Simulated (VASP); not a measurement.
These are PBE GGA, VASP's PBE PAW potentials (set 64) (plane waves; VASP) values and carry that method's errors.

The input files of a VASP run:

**KPOINTS**
```
Automatic mesh
0
Gamma
11 11 6
0 0 0
```

### INCAR
```
# general
SYSTEM  = Ho
PREC    = Accurate
ENCUT   = 350
LREAL   = .FALSE.   # projection in real space or not
LASPH   = .TRUE.

# electronic loop
EDIFF   = 1E-6   # SCF stop (eV)
NELM    = 100   # most electronic steps
ALGO    = Normal   # blocked Davidson
LMAXMIX = 6   # l cut-off of mixed one-centre charges

# smearing
ISMEAR  = 1
SIGMA   = 0.1   # width (eV)

# functional
GGA     = PE   # PBE

# ions
ISIF    = 2   # forces and stress, cell fixed

# output
LWAVE   = .FALSE.
LCHARG  = .FALSE.
```

**POSCAR**
```
Ho
1
    1.7900000000    -3.1003710000     0.0000000000
    1.7900000000     3.1003710000     0.0000000000
    0.0000000000     0.0000000000     5.6200000000
Ho
2
Direct
  0.3333330000   0.6666670000   0.2500000000
  0.6666670000   0.3333330000   0.7500000000
```

POTCAR, in this order: Ho_3 (PBE.64 set). Program: vasp_std.

Output

OSZICAR:
```
       N       E                     dE             d eps       ncg     rms          rms(c)
DAV:   1     0.471823611810E+02    0.47182E+02   -0.71973E+03  2063   0.981E+02
DAV:   2    -0.592617697498E+01   -0.53109E+02   -0.52005E+02  2490   0.403E+02
DAV:   3    -0.890060893919E+01   -0.29744E+01   -0.27117E+01  2861   0.640E+01
DAV:   4    -0.901854994685E+01   -0.11794E+00   -0.10991E+00  2828   0.911E+00
DAV:   5    -0.902180759104E+01   -0.32576E-02   -0.32463E-02  2782   0.162E+00    0.241E+01
DAV:   6    -0.902249984249E+01   -0.69225E-03   -0.25510E-02  2756   0.206E+00    0.144E+01
DAV:   7    -0.903102877558E+01   -0.85289E-02   -0.47210E-02  2666   0.289E+00    0.306E-01
DAV:   8    -0.903073823150E+01    0.29054E-03   -0.29091E-03  2415   0.573E-01    0.603E-02
DAV:   9    -0.903075610359E+01   -0.17872E-04   -0.21442E-04  2803   0.172E-01    0.322E-02
DAV:  10    -0.903074982377E+01    0.62798E-05   -0.26467E-05  2798   0.540E-02    0.412E-02
DAV:  11    -0.903075048127E+01   -0.65751E-06   -0.15212E-06  1619   0.139E-02
   1 F= -.90307505E+01 E0= -.90317372E+01  d E =0.296013E-02
```

OUTCAR:
```
------------------------ aborting loop because EDIFF is reached ----------------------------------------
  FORCE on cell =-STRESS in cart. coord.  units (eV):
  Direction    XX          YY          ZZ          XY          YZ          ZX
  --------------------------------------------------------------------------------------
  Total        0.2308436      0.2308436     -0.1927317      0.0000000     -0.0000000     -0.0000000
  in kB        5.9291905      5.9291907     -4.9502920      0.0000000     -0.0000000     -0.0000000
  external PRESSURE =       2.3026964 kB  Pullay stress =       0.0000000 kB
  volume of cell :       62.38
      direct lattice vectors                 reciprocal lattice vectors
     1.790000000 -3.100371000  0.000000000     0.279329609 -0.161271022  0.000000000
     1.790000000  3.100371000  0.000000000     0.279329609  0.161271022  0.000000000
     0.000000000  0.000000000  5.620000000     0.000000000  0.000000000  0.177935943
 POSITION                                       TOTAL-FORCE (eV/Angst)
 -----------------------------------------------------------------------------------
      1.79000      1.03346      1.40500         0.000000     -0.000000      0.000000
      1.79000     -1.03346      4.21500        -0.000000      0.000000      0.000000
 -----------------------------------------------------------------------------------
    total drift:                               -0.000002      0.000090     -0.000011
  FREE ENERGIE OF THE ION-ELECTRON SYSTEM (eV)
  ---------------------------------------------------
  free  energy   TOTEN  =        -9.0307504813 eV

  energy  without entropy=       -9.0337106162  energy(sigma->0) =       -9.03173719
```
(Selected blocks of OUTCAR.)

File OUTCAR:
```
 val. band max:        2.9963916545   @ k =   0.4545   0.0909   0.3333

 cond. band min:       3.0183460038   @ k =   0.4545   0.0000   0.3333


 Fermi energy:         3.0067327233

 k-point     1 :       0.0000    0.0000    0.0000
  band No.  band energies     occupation
      1     -21.3227      2.00000
      2     -20.7913      2.00000
      3     -20.7913      2.00000
      4     -20.6893      2.00000
      5     -20.6893      2.00000
      6     -20.6453      2.00000
      7      -2.3081      2.00000
      8       0.7770      2.00000
      9       4.1065     -0.00000
     10       4.8770     -0.00000
     11       4.8775     -0.00000
     12       5.2300      0.00000
     13       5.5792      0.00000

 k-point     2 :       0.0909    0.0000    0.0000
  band No.  band energies     occupation
      1     -21.3062      2.00000
      2     -20.8250      2.00000
      3     -20.8028      2.00000
      4     -20.7250      2.00000
      5     -20.6937      2.00000
      6     -20.6532      2.00000
      7      -2.1116      2.00000
      8       0.9694      2.00000
      9       3.8920     -0.00000
     10       4.4197     -0.00000
     11       5.0643      0.00000
     12       5.3394      0.00000
     13       5.6027      0.00000

 k-point     3 :       0.1818    0.0000    0.0000
  band No.  band energies     occupation
      1     -21.2593      2.00000
      2     -20.9156      2.00000
      3     -20.8325      2.00000
      4     -20.8181      2.00000
      5     -20.7065      2.00000
      6     -20.6769      2.00000
      7      -1.5543      2.00000
      8       1.4713      2.00000
      9       3.3760     -0.00000
     10       3.7623     -0.00000
     11       4.8446     -0.00000
     12       5.3865      0.00000
     13       5.4981      0.00000

 k-point     4 :       0.2727    0.0000    0.0000
  band No.  band energies     occupation
      1     -21.1898      2.00000
      2     -21.0347      2.00000
      3     -20.9342      2.00000
...
```

The 4f electrons are frozen in the core of the lanthanide potential, so 4f levels and their magnetism are missing.

The crystal is Ho in the hcp structure, a metal: the band maximum and minimum printed above are only the mesh levels nearest the Fermi energy, not the edges of a gap. The cell was not relaxed at this level. The run is one of a series of settings (ENCUT = 350 against the base run), some of them coarse on purpose.
